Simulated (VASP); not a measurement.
Computed with revPBE GGA, VASP's PBE PAW potentials (set 64) (plane waves; VASP).

Input for VASP

INCAR:
```
LORBIT = 11
ENCUT = 520   ! plane-wave cut-off (eV)
SIGMA = 0.05
LREAL = F   ! projection in real space or not
PREC = Accurate
LWAVE = F
GGA = RE
LCHARG = F
EDIFF = 1E-7   ! SCF stop (eV)
ICHARG = 11   ! fixed density
NELM = 100   ! most electronic steps
LASPH = T   ! aspherical one-centre terms
SYSTEM = Au
ISMEAR = 0   ! Gaussian
ALGO = Normal
LMAXMIX = 6   ! l cut-off of mixed one-centre charges
```

### KPOINTS
```
k-points along high-symmetry lines
15
Line-mode
Reciprocal
  0.000000   0.000000   0.000000 ! GAMMA
  0.500000   0.000000   0.500000 ! X

  0.500000   0.000000   0.500000 ! X
  0.625000   0.250000   0.625000 ! U

  0.375000   0.375000   0.750000 ! K
  0.000000   0.000000   0.000000 ! GAMMA

  0.000000   0.000000   0.000000 ! GAMMA
  0.500000   0.500000   0.500000 ! L

  0.500000   0.500000   0.500000 ! L
  0.500000   0.250000   0.750000 ! W

  0.500000   0.250000   0.750000 ! W
  0.500000   0.000000   0.500000 ! X
```

**POSCAR**
```
Au
1
    0.0000000000     2.0920518750     2.0920518750
    2.0920518750     0.0000000000     2.0920518750
    2.0920518750     2.0920518750     0.0000000000
Au
1
Direct
  0.0000000000   0.0000000000   0.0000000000
```

POTCAR, in this order: Au (PBE.64 set). Program: vasp_std. Read from the step before: CHGCAR.

Output

**OUTCAR**
```
 ion  position               nearest neighbor table
   1  0.000  0.000  0.000-
  LATTYP: Found a face centered cubic cell.
 ALAT       =     4.1841037500
 Subroutine PRICEL returns:
 Original cell was already a primitive cell.
 Subroutine GETGRP returns: Found 48 space group operations
The static configuration has the point symmetry O_h .
The dynamic configuration has the point symmetry O_h .
 Subroutine INISYM returns: Found 48 space group operations
   k-points           NKPTS =     90   k-points in BZ     NKDIM =     90   number of bands    NBANDS=      9
   number of dos      NEDOS =    301   number of ions     NIONS =      1
   total plane-waves  NPLWV =  13824
   dimension x,y,z NGX =    24 NGY =   24 NGZ =   24
   dimension x,y,z NGXF=    48 NGYF=   48 NGZF=   48
   ions per type =               1
   PREC   = accura    normal or accurate (medium, high low for compatibility)
   ISTART =      0    job   : 0-new  1-cont  2-samecut
   ICHARG =     11    charge: 1-file 2-atom 10-const
   ISPIN  =      1    spin polarized calculation?
   LNONCOLLINEAR =      F non collinear calculations
   LSORBIT =      F    spin-orbit coupling
   INIWAV =      1    electr: 0-lowe 1-rand  2-diag
   ENCUT  =  520.0 eV  38.22 Ry    6.18 a.u.   5.50  5.50  5.50*2*pi/ulx,y,z
   NELM   =    100;   NELMIN=  2; NELMDL= -5     # of ELM steps
   EDIFF  = 0.1E-06   stopping-criterion for ELM
   LREAL  =      F    real-space projection
   NLSPLINE    = F    spline interpolate recip. space projectors
   LMAXMIX     =    6 max onsite mixed and CHGCAR
   VOSKOWN=      0    Vosko Wilk Nusair interpolation
   EDIFFG = 0.1E-05   stopping-criterion for IOM
   NSW    =      0    number of steps for IOM
   NBLOCK =      1;   KBLOCK =      1    inner block; outer block
   IBRION =     -1    ionic relax: 0-MD 1-quasi-New 2-CG
   NFREE  =      0    steps in history (QN), initial steepest desc. (CG)
   ISIF   =      2    stress and relaxation
   ISYM   =      2    0-nonsym 1-usesym 2-fastsym
   TEIN   =    0.0    initial temperature
   TEBEG  =    0.0;   TEEND  =   0.0 temperature during run
   SMASS  =  -3.00    Nose mass-parameter (am)
   PSTRESS=    0.0 pullay stress
   NELECT =      11.0000    total number of electrons
   EFERMI =   0.00;   METHOD = LEGACY
   ISMEAR =     0;   SIGMA  =   0.05  broadening in eV -4-tet -1-fermi 0-gaus
   IALGO  =     38    algorithm
   LDIAG  =      T    sub-space diagonalisation (order eigenvalues)
   IMIX   =      4    mixing-type and parameters
     AMIX     =   0.40;   BMIX     =  1.00
     AMIX_MAG =   1.60;   BMIX_MAG =  1.00
     AMIN     =   0.10
   GGA     = RE    functional components
   VOSKOWN =     0    Vosko Wilk Nusair interpolation
   LHFCALC =     F    Hartree Fock is set to
   LHFONE  =     F    Hartree Fock one center treatment
   AEXX    =    0.0000 exact exchange contribution
   IVDW    =     0    specifies the selected vdW correction
   LEPSILON=     F    determine dielectric tensor
   LRPA    =     F    only Hartree local field effects (RPA)
  energy-cutoff  :      520.00
  volume of cell :       18.31
      direct lattice vectors                 reciprocal lattice vectors
     0.000000000  2.092051875  2.092051875    -0.238999810  0.238999810  0.238999810
     2.092051875  0.000000000  2.092051875     0.238999810 -0.238999810  0.238999810
     2.092051875  2.092051875  0.000000000     0.238999810  0.238999810 -0.238999810
 k-point     1 :   0.0000 0.0000 0.0000  plane waves:     531
 k-point     2 :   0.0357 0.0000 0.0357  plane waves:     531
 k-point     3 :   0.0714 0.0000 0.0714  plane waves:     523
 k-point     4 :   0.1071 0.0000 0.1071  plane waves:     515
 k-point     5 :   0.1429 0.0000 0.1429  plane waves:     504
 k-point     6 :   0.1786 0.0000 0.1786  plane waves:     504
 k-point     7 :   0.2143 0.0000 0.2143  plane waves:     496
 k-point     8 :   0.2500 0.0000 0.2500  plane waves:     504
 k-point     9 :   0.2857 0.0000 0.2857  plane waves:     496
 k-point    10 :   0.3214 0.0000 0.3214  plane waves:     488
 k-point    11 :   0.3571 0.0000 0.3571  plane waves:     484
...
```

OSZICAR:
```
       N       E                     dE             d eps       ncg     rms          rms(c)
DAV:   1     0.444666538889E+02    0.44467E+02   -0.58173E+03  1796   0.107E+03
DAV:   2    -0.254793513396E+01   -0.47015E+02   -0.43186E+02  1696   0.196E+02
DAV:   3    -0.292088643826E+01   -0.37295E+00   -0.37251E+00  1890   0.184E+01
DAV:   4    -0.292199242344E+01   -0.11060E-02   -0.11060E-02  1840   0.104E+00
DAV:   5    -0.292200057423E+01   -0.81508E-05   -0.81512E-05  1881   0.857E-02
DAV:   6    -0.292200065940E+01   -0.85168E-07   -0.84093E-07  1858   0.800E-03
   1 F= -.29220007E+01 E0= -.29218486E+01  d E =-.304150E-03
```

**OUTCAR**
```
 val. band max:        9.3084009169   @ k =   0.5000   0.4286   0.5714

 cond. band min:       9.3934455004   @ k =   0.2946   0.2946   0.5893



 k-point     1 :       0.0000    0.0000    0.0000
  band No.  band energies     occupation
      1      -0.6931      2.00000
      2       4.0702      2.00000
      3       4.0702      2.00000
      4       4.0702      2.00000
      5       5.3974      2.00000
      6       5.3974      2.00000
      7      22.9860      0.00000
      8      26.5932      0.00000
      9      26.5932      0.00000

 k-point     2 :       0.0357    0.0000    0.0357
  band No.  band energies     occupation
      1      -0.6372      2.00000
      2       4.0430      2.00000
      3       4.0940      2.00000
      4       4.0940      2.00000
      5       5.3686      2.00000
      6       5.4091      2.00000
      7      23.0476      0.00000
      8      26.3694      0.00000
      9      26.5429      0.00000

 k-point     3 :       0.0714    0.0000    0.0714
  band No.  band energies     occupation
      1      -0.4707      2.00000
      2       3.9637      2.00000
      3       4.1654      2.00000
      4       4.1654      2.00000
      5       5.2853      2.00000
      6       5.4438      2.00000
      7      23.2282      0.00000
      8      25.8675      0.00000
      9      26.3669      0.00000

 k-point     4 :       0.1071    0.0000    0.1071
  band No.  band energies     occupation
      1      -0.1980      2.00000
      2       3.8386      2.00000
      3       4.2831      2.00000
      4       4.2831      2.00000
      5       5.1561      2.00000
      6       5.5001      2.00000
      7      23.5158      0.00000
      8      25.3228      0.00000
      9      26.0042      0.00000

 k-point     5 :       0.1429    0.0000    0.1429
  band No.  band energies     occupation
      1       0.1716      2.00000
      2       3.6769      2.00000
      3       4.4454      2.00000
      4       4.4454      2.00000
...
```

The density is held fixed in this step, so its total energy and stress have no physical meaning. Unless said otherwise, spin-orbit coupling is left out, though it shifts the bands of the heavy elements here.

The crystal is Au in the fcc structure, a metal. The "val. band max" and "cond. band min" in the output are only the highest filled and lowest empty levels at the sampled k-points, so their difference is no band gap. The occupations also come from these lines of k-points, not from a full mesh. It was relaxed first, which changed the volume by +8 %.
